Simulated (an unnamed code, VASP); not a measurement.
# Hf3C2F2 in two plane-wave programs

Wanted: the spread between two codes on one cell, functional and k mesh. The cell is taken from a series of runs on this material, whose earlier steps may have relaxed, scaled, displaced or heated it; both programs get it as it stands.

Main program and level: unnamed code; plane waves, with VASP 6.6.1 beside it; LDA.

### Step 1. The structure

The cell holds 28 atoms: 8 F, 12 Hf and 8 C. Cell: a = 6.476 Å, b = 6.476 Å, c = 22.300 Å, α = 90.0°, β = 90.0°, γ = 120.0°. It derives from Hf3C2. Kind MXene sheet; termination F; lattice typed, then relaxed in the plane. Vacuum lies along c.

### Step 2. The unnamed code: single point, LDA

The unnamed code runs on its default PAW (the set named soft_2) files.

A single point takes one fixed geometry, so differences don't come from the geometry; what else differs is listed under the comparison.

input.yaml reads:

```yaml
crystal:
  lattice:
    - [6.4759432388, 0.0, 0.0]
    - [-3.2379716194, 5.6083313583, 0.0]
    - [0.0, 0.0, 22.3]
  atoms:
    - { symbol: F, position: [0.3333333333, 0.1666666667, 0.6691700413] }
    - { symbol: F, position: [0.3333333333, 0.6666666667, 0.6691700413] }
    - { symbol: F, position: [0.8333333333, 0.1666666667, 0.6691700413] }
    - { symbol: F, position: [0.8333333333, 0.6666666667, 0.6691700413] }
    - { symbol: Hf, position: [0.1666666667, 0.3333333333, 0.6111576415] }
    - { symbol: Hf, position: [0.1666666667, 0.8333333333, 0.6111576415] }
    - { symbol: Hf, position: [0.6666666667, 0.3333333333, 0.6111576415] }
    - { symbol: Hf, position: [0.6666666667, 0.8333333333, 0.6111576415] }
    - { symbol: C, position: [0.0, 0.0, 0.5617420982] }
    - { symbol: C, position: [0.0, 0.5, 0.5617420982] }
    - { symbol: C, position: [0.5, 0.0, 0.5617420982] }
    - { symbol: C, position: [0.5, 0.5, 0.5617420982] }
    - { symbol: Hf, position: [0.3333333333, 0.1666666667, 0.5] }
    - { symbol: Hf, position: [0.3333333333, 0.6666666667, 0.5] }
    - { symbol: Hf, position: [0.8333333333, 0.1666666667, 0.5] }
    - { symbol: Hf, position: [0.8333333333, 0.6666666667, 0.5] }
    - { symbol: C, position: [0.1666666667, 0.3333333333, 0.4382579018] }
    - { symbol: C, position: [0.1666666667, 0.8333333333, 0.4382579018] }
    - { symbol: C, position: [0.6666666667, 0.3333333333, 0.4382579018] }
    - { symbol: C, position: [0.6666666667, 0.8333333333, 0.4382579018] }
    - { symbol: Hf, position: [0.0, 0.0, 0.3888423585] }
    - { symbol: Hf, position: [0.0, 0.5, 0.3888423585] }
    - { symbol: Hf, position: [0.5, 0.0, 0.3888423585] }
    - { symbol: Hf, position: [0.5, 0.5, 0.3888423585] }
    - { symbol: F, position: [0.3333333333, 0.1666666667, 0.3308299587] }
    - { symbol: F, position: [0.3333333333, 0.6666666667, 0.3308299587] }
    - { symbol: F, position: [0.8333333333, 0.1666666667, 0.3308299587] }
    - { symbol: F, position: [0.8333333333, 0.6666666667, 0.3308299587] }
kpoints:
  mp_grid: { grid: [6, 6, 1] }
scf:
  occupations: { method: fermi_dirac, width: 0.05 }
  n_extra_bands: 8
hamiltonian:
  xc: lda
  pseudopotentials: { kind: paw }
output:
  forces: true
  write_potential: true
  volumetric_format: []
  core_levels:
    shells: { F: "1s", C: "1s", Hf: "4f" }
    counted_from: fermi_level
    add_spin: false
```

Run with:

```
dft run input.yaml --threads 8 --pin off --max-ram 12288MiB --backend cpu --events-out ev --progress --plain --runs-dir out
```

Numbers of over 12 decimals in the logs are rounded to 6 here.

Log:

```text
scf.n_extra_bands = 8 over 200 filled bands (N_el = 400.0): the run solves 208 bands
Engine: dft, aarch64-unknown-linux-gnu
Pseudopotentials: kind: paw
Pseudopotential: F, paw, valence charge 7, recommended cutoff 420 eV (normal), F.paw
Pseudopotential: Hf, paw, valence charge 26, recommended cutoff 420 eV (normal), Hf.paw
Pseudopotential: C, paw, valence charge 4, recommended cutoff 420 eV (normal), C.paw
Functional definition: SPW92
  exchange = slater_x
  correlation = pw_c
Crystal: 28 atoms, lattice volume = 809.919 Å³
Basis set: ecut = 420 eV, 15783 PW (Γ)
Bands: 208, of which v1, the nominal top of the filled ones, is band 200 counted from 1 (199 counted from 0)
Symmetry: 48 space group operations
Space group: P-3m1 (ITA 164), of the structure as read, at distance tolerance 9.3e-5 Å
k-points: 7 of 36
Non-local potential: F, projectors of the file, l = 0: 2, l = 1: 2, l = 2: 1
Non-local potential: Hf, projectors of the file, l = 0: 3, l = 1: 2, l = 2: 2, l = 3: 3
Non-local potential: C, projectors of the file, l = 0: 2, l = 1: 2, l = 2: 1
PAW form: soft (Blöchl's): semilocal exchange-correlation on the pseudo side does not see the compensation charge
PAW frozen core: F, regenerated for the run's functional, and the local potential with it (the file was generated under x = pbe(κ = 0.804, μ = 0.219515), c = pbe(β = 0.066725))
PAW frozen core: Hf, regenerated for the run's functional, and the local potential with it (the file was generated under x = pbe(κ = 0.804, μ = 0.219515), c = pbe(β = 0.066725))
PAW frozen core: C, regenerated for the run's functional, and the local potential with it (the file was generated under x = pbe(κ = 0.804, μ = 0.219515), c = pbe(β = 0.066725))
PAW one-centre angular grid: F, 110 points (default); XC on 64 Gauss nodes
PAW one-centre angular grid: Hf, 590 points (default); XC on 64 Gauss nodes
PAW one-centre angular grid: C, 110 points (default); XC on 64 Gauss nodes
Initial density: superposition of atomic densities (neutral atoms: chi_scale 0, normalization atom), corrected by the library's trained network
Initial wavefunctions: pseudopotential atomic-orbital guess
Functional: x = slater, c = lda
SCF iter   1: F=—  HF=-194047.819096 eV  |F-HF|=—  |Δ(HF+E_count)|=         —  Δρ=1.01e-2  dr2=1.75e0  ethr=1.77e-3  ⟨swp⟩=7.1  Hψ=6180  notcnv=0
preconditioner: auto → LDOS  [metal: Δε(μ)=0.084 eV  Ē_g=15.598 eV  σ=0.050 eV  W_gap=0.38  n_scr=214 (ndim 8)  ℏωp=25.3 eV  f_vac=0.585  D(μ)=6.70/eV (n_scr^D=26)  β→1.0]
SCF iter   2: F=—  HF=-194047.645080 eV  |F-HF|=—  |Δ(HF+E_count)|=   1.74e-1  Δρ=8.69e-3  dr2=4.04e-1  ethr=4.37e-4  ⟨swp⟩=3.4  Hψ=3037  notcnv=0
SCF iter   3: F=—  HF=-194047.546525 eV  |F-HF|=—  |Δ(HF+E_count)|=   9.86e-2  Δρ=2.27e-3  dr2=2.72e-2  ethr=1.01e-4  ⟨swp⟩=3.0  Hψ=2814  notcnv=0
SCF iter   4: F=—  HF=-194047.537345 eV  |F-HF|=—  |Δ(HF+E_count)|=   9.18e-3  Δρ=3.95e-4  dr2=1.34e-3  ethr=6.80e-6  ⟨swp⟩=3.1  Hψ=3451  notcnv=0
SCF iter   5: F=—  HF=-194047.536898 eV  |F-HF|=—  |Δ(HF+E_count)|=   4.47e-4  Δρ=1.10e-4  dr2=6.48e-5  ethr=3.36e-7  ⟨swp⟩=2.7  Hψ=3192  notcnv=0
SCF iter   6: F=—  HF=-194047.536288 eV  |F-HF|=—  |Δ(HF+E_count)|=   6.10e-4  Δρ=3.77e-5  dr2=7.11e-6  ethr=1.62e-8  ⟨swp⟩=2.7  Hψ=3008  notcnv=0
SCF iter   7: F=—  HF=-194047.536289 eV  |F-HF|=—  |Δ(HF+E_count)|=   1.09e-6  Δρ=1.05e-5  dr2=1.09e-6  ethr=1.78e-9  ⟨swp⟩=2.9  Hψ=3416  notcnv=0
SCF iter   8: F=-194047.536290 eV  HF=-194047.536290 eV  |F-HF|=7.09e-8  |Δ(HF+E_count)|=   6.31e-7  Δρ=3.81e-6  dr2=9.48e-8  ethr=2.50e-11  ⟨swp⟩=14.0  Hψ=17836  notcnv=0
SCF 1 converged in 8 iterations: F = -194047.536290 eV  dr2 = 9.48e-8
  greatest PAW one-centre occupation: 0.998 electrons in one spin orbital (limit 2), on the Hf atom at site 7 (counted from 0), in its partial waves of l = 3
[...]
k-point 1: bands = [... 196 lower, 3.5916, 4.2561, 4.2561, 5.9443, 6.4657, 6.6326, 6.9630, 7.0792, ... 4 higher]
  k-point 2: bands = [... 196 lower, 3.9283, 5.1409, 5.1409, 5.2459, 6.5679, 6.8171, 6.9714, 7.2162, ... 4 higher]
  k-point 6: bands = [... 196 lower, 5.6531, 5.6531, 5.6531, 5.8348, 5.8348, 5.8348, 7.0941, 7.0941, ... 4 higher]
--- Core levels from the Fermi level (as output.core_levels.counted_from types it; a hole's nearest image at 6.5 Å) ---
  the holes have no spin, as output.core_levels.add_spin types it
  atom         alike  shell      binding/eV   shift/eV difference/eV images/eV   SCF
  F 0              8     1s         680.825     +0.000       680.825         –    14
  Hf 4             8     4f          16.424     +0.000        16.424         –    11
  C 8              8     1s         279.044     +0.000       279.044         –    11
  Hf 12            4     4f          15.428     -0.995        15.428         –    11
  the dataset of F with a 1s hole: scattering error 0.016 eV (0.001 eV in the local channel); free atom: scalar-relativistic, large and small components
  the dataset of Hf with a 4f hole: scattering error 0.038 eV; free atom: scalar-relativistic, large and small components
  the two lines of Hf's 4f: 4f5/2 +0.952 eV and 4f7/2 -0.714 eV off its levels, 3 : 4 in strength
  the dataset of C with a 1s hole: scattering error 0.003 eV (0.001 eV in the local channel); free atom: scalar-relativistic, large and small components
```

Run time: 4.1 min. Hardware: 8 threads of Arm Neoverse N1, shared host; peak memory 5.4 GiB.

In the SCF lines HF is the Harris–Foulkes energy and dr2 the Hartree energy of the density residual, in eV; the loop may stop once dr2 is under the threshold and the program's other checks hold. Hψ counts applications of the Hamiltonian.

(Part 1 of 2 ends here.)

[Lines on the potential files, build, host, timing and source positions are cut from VASP's logs without a mark.]

[Logs are printed without paths, hosts, clocks, repeated set-up lines and the standing remarks that a program may print on its own settings, such as how far it seeks lower states.]

[Hosts, paths, dates, database ids (printed as entryN), source tags and the programs' standing remarks are cut or masked in the printed files.]

[VASP runs that did not converge can be left out without a line of their own.]
